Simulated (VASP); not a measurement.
# Harmonic vibrations of a molecule for 9 molecules with oxygen

PBE, harmonic vibrations, VASP 6.6.1. k mesh: 1 × 1 × 1. Cutoff, mesh and other numerical settings are chosen for each system.

| System | SMILES | Zero-point energy (eV) | Vibrational entropy at 298 K (meV/K) |
|---|---|---|---|
| GeCH₄O₂ | O=C[O][GeH3] | 1.244 | 0.409 |
| AuCH₃O | C[O][Au] | 1.073 | 0.206 |
| BCH₅O | CBO | 1.692 | 0.252 |
| C₃NH₃O | c1cocn1 | 1.544 | 0.092 |
| AlCNH₄O | C1[NH][AlH][O]1 | 1.431 | 0.269 |
| SiO | O=[Si] | 0.073 | 0.002 |
| GaH₃SO | [OH][GaH][SH] | 0.786 | 0.376 |
| InH₃S₂O | [OH][In]([SH])[SH] | 0.823 | 0.894 |
| BH₃SO | OBS | 0.988 | 0.167 |

## Input for BCH₅O

INCAR.step1:
```
ALGO = Normal
EDIFF = 1E-8
EDIFFG = -0.002
ENCUT = 400
IBRION = 2
ISIF = 2
ISMEAR = 0
ISYM = 0
LASPH = T
LCHARG = F
LREAL = F
LWAVE = F
NELM = 100
NSW = 60
POTIM = 0.5
PREC = Accurate
SIGMA = 0.01
```

INCAR.step2:
```
ALGO = Normal
EDIFF = 1E-8
ENCUT = 400
IBRION = 5
ISMEAR = 0
ISYM = 0
LASPH = T
LCHARG = F
LREAL = F
LWAVE = F
NELM = 100
NFREE = 2
NSW = 1
POTIM = 0.015
PREC = Accurate
SIGMA = 0.01
```

KPOINTS:
```
k-points
0
Gamma
  1 1 1
```

POSCAR.step1:
```
BH5CO
1.0
   13.0000000000      0.0000000000      0.0000000000
    0.0000000000     13.0000000000      0.0000000000
    0.0000000000      0.0000000000     11.0000000000
C B O H
1 1 1 5
Direct
    0.4514076900      0.5769576900      0.5001363600
    0.5381307700      0.5038500000      0.5460272700
    0.5175076900      0.4024500000      0.5619727300
    0.3783538500      0.5377961500      0.4842454500
    0.4752615400      0.6150192300      0.4158363600
    0.4389538500      0.6392500000      0.5656181800
    0.6236461500      0.5348653800      0.5679000000
    0.5757769200      0.3639807700      0.5903454500
```

Commands (each step's output is kept before the next begins):
```
cat potpaw_PBE.64/C/POTCAR potpaw_PBE.64/B/POTCAR potpaw_PBE.64/O/POTCAR potpaw_PBE.64/H/POTCAR > POTCAR
cp INCAR.step1 INCAR
cp POSCAR.step1 POSCAR
mpirun -np 4 vasp_gam > vasp.out
cp CONTCAR POSCAR
cp INCAR.step2 INCAR
mpirun -np 4 vasp_gam > vasp.out
```

Cost: 9 timed runs behind this (inputs of 2 to 8 atoms) needed 15 to 43 min of wall time each (median 23 min), on 4 to 8 MPI ranks of various AMD EPYC and Intel Xeon processors. The hosts were shared, so the times are rough.
